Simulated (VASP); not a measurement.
Output of a VASP run:

**OSZICAR**
```
       N       E                     dE             d eps       ncg     rms          rms(c)
DAV:   1     0.290191574122E+03    0.29019E+03   -0.18038E+04   920   0.262E+03
DAV:   2     0.117657589010E+02   -0.27843E+03   -0.27111E+03   920   0.410E+02
DAV:   3    -0.217961835935E+02   -0.33562E+02   -0.32616E+02  1307   0.175E+02
DAV:   4    -0.230531750847E+02   -0.12570E+01   -0.12526E+01  1314   0.367E+01
DAV:   5    -0.230642986559E+02   -0.11124E-01   -0.11114E-01  1350   0.370E+00    0.157E+01
DAV:   6    -0.205688019120E+02    0.24955E+01   -0.50744E+01  1248   0.155E+02    0.980E+00
DAV:   7    -0.183592777843E+02    0.22095E+01   -0.11064E+01  1083   0.850E+01    0.273E+00
DAV:   8    -0.183942382329E+02   -0.34960E-01   -0.88416E-01  1262   0.739E+00    0.152E+00
DAV:   9    -0.183663485630E+02    0.27890E-01   -0.43638E-02  1274   0.318E+00    0.327E-01
DAV:  10    -0.183651620743E+02    0.11865E-02   -0.13892E-02  1253   0.199E+00    0.148E-01
DAV:  11    -0.183649007277E+02    0.26135E-03   -0.32256E-03  1484   0.892E-01    0.619E-02
DAV:  12    -0.183648206411E+02    0.80087E-04   -0.78819E-04  1564   0.293E-01    0.218E-02
DAV:  13    -0.183648147680E+02    0.58731E-05   -0.61471E-05  1283   0.103E-01    0.763E-03
DAV:  14    -0.183648152149E+02   -0.44693E-06   -0.61978E-06  1207   0.206E-02    0.415E-03
DAV:  15    -0.183648154694E+02   -0.25455E-06   -0.91186E-07   961   0.100E-02    0.411E-03
DAV:  16    -0.183648153122E+02    0.15723E-06   -0.11829E-06  1277   0.120E-02    0.821E-04
DAV:  17    -0.183648153329E+02   -0.20665E-07   -0.63965E-08   602   0.268E-03
   1 F= -.19773303E+02 E0= -.19773303E+02  d E =0.000000E+00
```

File OUTCAR:
```
------------------------ aborting loop because EDIFF is reached ----------------------------------------
 Edisp (eV)   -1.40849
  FORCE on cell =-STRESS in cart. coord.  units (eV):
  Direction    XX          YY          ZZ          XY          YZ          ZX
  --------------------------------------------------------------------------------------
  Total       0.04112     0.04112     0.04112     0.00000    -0.00000     0.00000
  in kB       1.21396     1.21396     1.21396     0.00000    -0.00000     0.00000
  external pressure =        1.21 kB  Pullay stress =        0.00 kB
  volume of cell :       54.26
      direct lattice vectors                 reciprocal lattice vectors
     3.785907100  0.000000000  0.000000000     0.264137490  0.000000000  0.000000000
     0.000000000  3.785907100  0.000000000     0.000000000  0.264137490  0.000000000
     0.000000000  0.000000000  3.785907100     0.000000000  0.000000000  0.264137490
  FREE ENERGIE OF THE ION-ELECTRON SYSTEM (eV)
  ---------------------------------------------------
  free  energy   TOTEN  =       -19.7733026330 eV

  energy  without entropy=      -19.7733026330  energy(sigma->0) =      -19.77330263

 total charge

# of ion       s       p       d       tot
------------------------------------------
    1        0.431   0.397   9.226  10.054
    2        0.431   0.397   9.226  10.054
    3        0.431   0.397   9.226  10.054
    4        1.204   2.536   0.000   3.741
--------------------------------------------------
tot          2.497   3.728  27.679  33.904
```
(Selected blocks of OUTCAR.)

### POSCAR
```
Cu3N
1
    3.7859071005    -0.0000000000     0.0000000000
   -0.0000000000     3.7859071005     0.0000000000
    0.0000000000    -0.0000000000     3.7859071005
Cu N
3 1
Direct
  0.5000000000   0.0000000000   0.0000000000
  0.0000000000   0.5000000000   0.0000000000
  0.0000000000   0.0000000000   0.5000000000
  0.0000000000   0.0000000000   0.0000000000
```

Q: Reconstruct the remaining input files.

A: This is not unique; one that fits is the input of the run itself, PBE GGA with D3 dispersion (Becke-Johnson damping), plane waves, VASP's PBE PAW potentials (set 64).

### KPOINTS
```
Automatic mesh
0
Gamma
7 7 7
0 0 0
```

INCAR:
```
! general
SYSTEM   =  Cu3N
PREC     =  Accurate
ENCUT    =  520
LREAL    =  .False.
LASPH    =  .True.

! electronic loop
EDIFF    =  1E-7
NELM     =  100
ALGO     =  Normal
LMAXMIX  =  4

! smearing
ISMEAR   =  -5

! functional
GGA      =  PE
IVDW     =  12

! ions
ISIF     =  2

! output
LWAVE    =  .False.
LCHARG   =  .True.
LORBIT   =  11
NEDOS    =  601
```

POTCAR, in this order: Cu N (PBE.64 set). Program: vasp_std.

The structure comes from a measured Cu3N entry (Pm-3m) of the Crystallography Open Database, whose conditions weren't checked. It was relaxed first.
